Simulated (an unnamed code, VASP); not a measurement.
Zr2CCl2: VASP beside the unnamed code

```
Zr C Cl
1.0
     3.41019    0.00000    0.00000
    -1.70510    2.95331    0.00000
     0.00000    0.00000   36.36168
Zr C Cl
2 1 2
Cartesian
  0.0000 1.9689 18.1961
  1.7051 0.9844 15.8039
  0.0000 0.0000 17.0000
  1.7051 0.9844 19.9871
  0.0000 1.9689 14.0129
```

The cell was built by a generator and needn't be a form met in nature.

Alike in both runs: functional PBE; dispersion D3(BJ); k mesh 12 × 12 × 1; occupations gaussian, width 0.1 eV; no spin polarisation.

The unnamed code relaxed the structure, and its values are those at the end. VASP's run is a single point on that final structure, the one shown.

|  | VASP | unnamed code |
| --- | --- | --- |
| version | VASP 6.6.1 | unnamed code |
| potentials or method | VASP PAW PBE potentials, release 64 (Zr_sv, C, Cl) | scalar-relativistic, plane waves, PAW |
| plane-wave cutoff (eV) | 520 | 420 |
| valence electrons in the cell | 42 | 42 |

```csv
,VASP,unnamed code,unnamed code less VASP
gap on the k mesh at the Fermi level (eV),none,none,-
rms of the force components (eV/Å),0.005,0.001,-0.0039
```

A gap of «none» marks a metal or a gap that the smearing closes. The functional is the same, so the differences come from potentials, cutoffs and numerics.
